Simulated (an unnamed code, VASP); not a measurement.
# C ((10,0) graphene nanotube bundle): VASP beside the unnamed code

Aim: how closely do two programs agree when they are given the same cell, functional and k mesh? The cell is taken from a series of runs on this material, whose earlier steps may have relaxed, scaled, displaced or heated it; both programs get it as it stands.

Program: the unnamed code. Level of theory: plane waves, with VASP 6.6.1 beside it; PBE with D4. Results are calculated unless marked as measured.

### Step 1. The starting structure

The cell holds 120 atoms: 120 C. Cell: a = 11.130 Å, b = 11.130 Å, c = 12.544 Å, α = 90.0°, β = 90.0°, γ = 120.0°. It derives from C (graphene). As first built, before any earlier steps moved the atoms or strained the cell (in the runner's words): graphene sheet (a = 2.46 A) rolled into an (10,0) tube of diameter 7.83 A, 3 periods, hexagonal bundle with 3.3 A between walls; minimised with a classical potential (cell length normal to the plane free). The structure's axis is c.

### Step 2. VASP: single point, PBE with D4

With cell and atoms fixed, the geometry can't cause a difference; cores, projectors, grids and the points listed under the comparison can.

Lines of VASP's logs that name or quote its potential files are left out.

The input, INCAR:

```
SYSTEM = C
PREC = Accurate
ENCUT = 600
EDIFF = 1E-06
NELM = 120
ISMEAR = 0
SIGMA = 0.025
LREAL = Auto
ALGO = Normal
GGA = PE
IVDW = 13
NBANDS = 336
LORBIT = 11
LWAVE = .FALSE.
LCHARG = .FALSE.
ISIF = 2
LASPH = .TRUE.
GGA_COMPAT = .FALSE.
EFERMI = MIDGAP
KPAR = 2
NCORE = 2
```

The input, POSCAR:

```
C
1.0
   11.1304200000      0.0000000000      0.0000000000
   -5.5652100000      9.6392300000      0.0000000000
    0.0000000000      0.0000000000     12.5439800000
C
120
Direct
    0.3499900000      0.0000000000      0.1203766667
    0.3961350000      0.1254800000      0.0653183333
    0.4034200000      0.2389300000      0.1203600000
    0.3706750000      0.3288000000      0.0653133333
    0.3961350000      0.1254800000      0.2870316667
    0.4034200000      0.2389300000      0.2319900000
    0.3021300000      0.3870900000      0.1203633333
    0.2037500000      0.4075000000      0.0653333333
    0.3706750000      0.3288000000      0.2870366667
    0.3021300000      0.3870900000      0.2319866667
    0.0849600000      0.3870900000      0.1203633333
    0.9581250000      0.3288000000      0.0653133333
    0.2037500000      0.4075000000      0.2870166667
    0.0849600000      0.3870900000      0.2319866667
    0.8355100000      0.2389300000      0.1203600000
    0.7293450000      0.1254800000      0.0653183333
    0.9581250000      0.3288000000      0.2870366667
    0.8355100000      0.2389300000      0.2319900000
    0.6500100000      0.0000000000      0.1203766667
    0.6038650000      0.8745200000      0.0653183333
    0.7293450000      0.1254800000      0.2870316667
    0.6500100000      0.0000000000      0.2319733333
    0.5965800000      0.7610700000      0.1203600000
    0.6293250000      0.6712000000      0.0653133333
    0.6038650000      0.8745200000      0.2870316667
    0.5965800000      0.7610700000      0.2319900000
    0.6978700000      0.6129100000      0.1203633333
    0.7962500000      0.5925000000      0.0653333333
    0.6293250000      0.6712000000      0.2870366667
    0.6978700000      0.6129100000      0.2319866667
[... 84 atom lines left out ...]
    0.1644900000      0.7610700000      0.7870266667
    0.2706550000      0.8745200000      0.7319850000
    0.0418750000      0.6712000000      0.9537033333
    0.1644900000      0.7610700000      0.8986566667
    0.2706550000      0.8745200000      0.9536983333
    0.3499900000      0.0000000000      0.8986400000
```

The input, KPOINTS:

```
Automatic mesh
0
Gamma
2 2 1
0 0 0
```

Potentials, in the order of the species: C (PBE family, release 64).

Launch:

```bash
$ mpirun -np 16 vasp_std
```

The program printed:

```text
[banner, memory and clock lines left out]
running   16 mpi-ranks, on    1 nodes
[...]
LDA part: xc-table for (Slater+PW92), standard interpolation
 POSCAR, INCAR and KPOINTS ok, starting setup
[...]
entering main loop
       N       E                     dE             d eps       ncg     rms          rms(c)
DAV:   1     0.274220813115E+04    0.27422E+04   -0.25499E+05  2024   0.145E+03
DAV:   2    -0.867004598879E+03   -0.36092E+04   -0.34072E+04  2528   0.315E+02
DAV:   3    -0.116408060158E+04   -0.29708E+03   -0.29285E+03  2416   0.875E+01
DAV:   4    -0.117175659682E+04   -0.76760E+01   -0.76409E+01  2608   0.153E+01
[...]
DAV:  15    -0.108699351878E+04   -0.85100E-06   -0.18345E-05  2264   0.707E-03    0.458E-03
DAV:  16    -0.108699352386E+04   -0.50755E-05   -0.15364E-06  1912   0.245E-03    0.206E-03
DAV:  17    -0.108699352422E+04   -0.36081E-06   -0.78006E-07  1616   0.161E-03
   1 F= -.11041424E+04 E0= -.11041424E+04  d E =-.147800E-10
```

Hardware: 16 MPI ranks of AMD EPYC 7R43 (Zen 3), shared host.

Parts of OUTCAR (step 2):

```text
  FREE ENERGIE OF THE ION-ELECTRON SYSTEM (eV)
  ---------------------------------------------------
  free  energy   TOTEN  =     -1104.1424422408 eV

  energy  without entropy=    -1104.1424422407  energy(sigma->0) =    -1104.14244224
```

The run ends at a pressure of 9.73 GPa, with forces up to 0.23 eV/Å.

### Step 3. The unnamed code: single point, PBE with D4

The unnamed code runs on its default PAW (the set named soft_2) files.

The same cell, functional, mesh and smearing now go to the unnamed code, which takes its cutoff from its data sets.

The input, input.yaml:

```yaml
crystal:
  lattice:
    - [11.13042, 0.0, 0.0]
    - [-5.56521, 9.63923, 0.0]
    - [0.0, 0.0, 12.54398]
  atoms:
    - { symbol: C, position: [0.34999, 0.0, 0.12038] }
    - { symbol: C, position: [0.39614, 0.12548, 0.06532] }
    - { symbol: C, position: [0.40342, 0.23893, 0.12036] }
    - { symbol: C, position: [0.37068, 0.3288, 0.06531] }
    - { symbol: C, position: [0.39614, 0.12548, 0.28703] }
    - { symbol: C, position: [0.40342, 0.23893, 0.23199] }
    - { symbol: C, position: [0.30213, 0.38709, 0.12036] }
    - { symbol: C, position: [0.20375, 0.4075, 0.06533] }
    - { symbol: C, position: [0.37068, 0.3288, 0.28704] }
    - { symbol: C, position: [0.30213, 0.38709, 0.23199] }
    - { symbol: C, position: [0.08496, 0.38709, 0.12036] }
    - { symbol: C, position: [0.95813, 0.3288, 0.06531] }
    - { symbol: C, position: [0.20375, 0.4075, 0.28702] }
    - { symbol: C, position: [0.08496, 0.38709, 0.23199] }
    - { symbol: C, position: [0.83551, 0.23893, 0.12036] }
    - { symbol: C, position: [0.72935, 0.12548, 0.06532] }
    - { symbol: C, position: [0.95813, 0.3288, 0.28704] }
    - { symbol: C, position: [0.83551, 0.23893, 0.23199] }
    - { symbol: C, position: [0.65001, 0.0, 0.12038] }
    - { symbol: C, position: [0.60386, 0.87452, 0.06532] }
    - { symbol: C, position: [0.72935, 0.12548, 0.28703] }
    - { symbol: C, position: [0.65001, 0.0, 0.23197] }
    - { symbol: C, position: [0.59658, 0.76107, 0.12036] }
    - { symbol: C, position: [0.62932, 0.6712, 0.06531] }
    - { symbol: C, position: [0.60386, 0.87452, 0.28703] }
    - { symbol: C, position: [0.59658, 0.76107, 0.23199] }
    - { symbol: C, position: [0.69787, 0.61291, 0.12036] }
    - { symbol: C, position: [0.79625, 0.5925, 0.06533] }
    - { symbol: C, position: [0.62932, 0.6712, 0.28704] }
    - { symbol: C, position: [0.69787, 0.61291, 0.23199] }
[... 84 atom lines left out ...]
    - { symbol: C, position: [0.16449, 0.76107, 0.78703] }
    - { symbol: C, position: [0.27065, 0.87452, 0.73199] }
    - { symbol: C, position: [0.04187, 0.6712, 0.9537] }
    - { symbol: C, position: [0.16449, 0.76107, 0.89866] }
    - { symbol: C, position: [0.27065, 0.87452, 0.9537] }
    - { symbol: C, position: [0.34999, 0.0, 0.89864] }
kpoints:
  mp_grid: { grid: [2, 2, 1] }
hamiltonian:
  xc: pbe
  dispersion: d4
scf:
  occupations: { method: gaussian, width: 0.025 }
output:
  forces: true
  stress: true
  populations: true
  dos:
    method: { smearing: { sigma: 0.15 } }
    de: 0.1
    projected: { site_lists: { C: [C] } }
  eigenvalues: true
  write_density: true
  write_potential: true
  volumetric_format: npy
```

Launch:

```bash
$ dft run input.yaml --threads 8 --pin off --max-ram 15872MiB --backend cpu --events-out ev --progress --plain --runs-dir out
```

The program printed:

```text
Warning: the atoms were moved onto the symmetric positions of the space group found under crystal.symmetry.tolerance 1.0e-5 (fractional; no operation is sought that the atoms, as they stand in a round, miss by more than twice it, and no atom is moved by as much as it), and the run uses the moved positions. Before a round's move an operation carried an atom to 1.62e-4 Å from where it should land, the largest such dist [...]
[...]
k-point 2: bands = ["-15.3435", "-15.1834", "-15.1450", "-14.6611", "-14.6611", "-14.5834", "-14.5405", "-14.5012", "-14.5012", "-14.4645", "-14.4645", "-13.9069", "-13.9069", "-13.8658", "-13.8658", "-13.6387", "-13.6156", "-12.9704", "-12.9704", "-12.9481", "-12.9481", "-12.6471", "-12.6471", "-12.4898", "-12.4898", "-12.4577", "-12.4577", "-12.3672", "-12.3147", "-11.9184", "-11.9184", "-11.8826", "-11.8826", "- [...]
--- Löwdin populations: 120 sites ---
  site symbol       q [e]
     0      C      3.9607
     1      C      3.9596
     2      C      3.9591
     3      C      3.9607
     4      C      3.9596
     5      C      3.9591
     6      C      3.9602
     7      C      3.9587
     8      C      3.9607
     9      C      3.9602
    10      C      3.9602
    11      C      3.9607
    12      C      3.9587
    13      C      3.9602
    14      C      3.9591
    15      C      3.9596
    16      C      3.9607
    17      C      3.9591
    18      C      3.9607
    19      C      3.9596
    20      C      3.9596
    21      C      3.9607
    22      C      3.9591
    23      C      3.9607
[...]
112      C      3.9587
   113      C      3.9602
   114      C      3.9591
   115      C      3.9596
   116      C      3.9607
   117      C      3.9591
   118      C      3.9596
   119      C      3.9607
  spilling = 0.010034 (of n_electrons = 480.000000)
```

The job ended after 81 s (8 threads of Arm Neoverse N1, shared host; peak memory 6.6 GiB).

### Step 4. Side by side

Known differences besides the potentials themselves: the unnamed code takes its cutoff from its data sets, VASP runs at 600 eV. Total energies have different zeros and are not compared.

Compared:

```
              quantity  unnamed  VASP  difference
        pressure (GPa)    9.70   9.73       -0.03
gap on the k mesh (eV)   0.226  0.226       0.000
```

Forces on 10 of the 120 atoms, those with the largest forces and the largest differences (eV/Å; atoms numbered as in POSCAR):

| atom | unnamed code x, y, z | VASP x, y, z |
| --- | --- | --- |
| C7 | 0.061, 0.182, -0.100 | 0.063, 0.193, -0.100 |
| C8 | 0.000, 0.188, 0.089 | 0.000, 0.200, 0.089 |
| C10 | 0.061, 0.182, 0.100 | 0.063, 0.193, 0.100 |
| C11 | -0.061, 0.182, -0.100 | -0.063, 0.193, -0.100 |
| C13 | 0.000, 0.188, -0.089 | 0.000, 0.200, -0.089 |
| C14 | -0.061, 0.182, 0.100 | -0.063, 0.193, 0.100 |
| C27 | -0.061, -0.182, -0.100 | -0.063, -0.193, -0.100 |
| C28 | 0.000, -0.188, 0.089 | 0.000, -0.200, 0.089 |
| C30 | -0.061, -0.182, 0.100 | -0.063, -0.193, 0.100 |
| C31 | 0.061, -0.182, -0.100 | 0.063, -0.193, -0.100 |

The forces differ by 6.9 meV/Å r.m.s., which is 5.4 % of the r.m.s. force of 0.128 eV/Å (both taken over all components). A gap on the mesh is an upper bound, since the band edges may lie between its points. Where the cell holds vacuum, a pressure given here is an average over it and none of the material.

### Step 5. Results

```json
{"r.m.s. force difference (single point, PBE with D4)": "6.9 meV/Å"}
```

In words: The r.m.s. force difference is 6.9 meV/Å (single point, PBE with D4), within the 12 meV/Å picked in this series as the mark of a large difference. How closely two codes agree says nothing of how well the functional describes the real material.

[Lines on the potential files, build, host, timing and source positions are cut from VASP's logs without a mark.]

[Logs are printed without paths, hosts, clocks, repeated set-up lines and the standing remarks that a program may print on its own settings, such as how far it seeks lower states.]

[Hosts, paths, dates, database ids (printed as entryN), source tags and the programs' standing remarks are cut or masked in the printed files.]

[VASP runs that did not converge can be left out without a line of their own.]
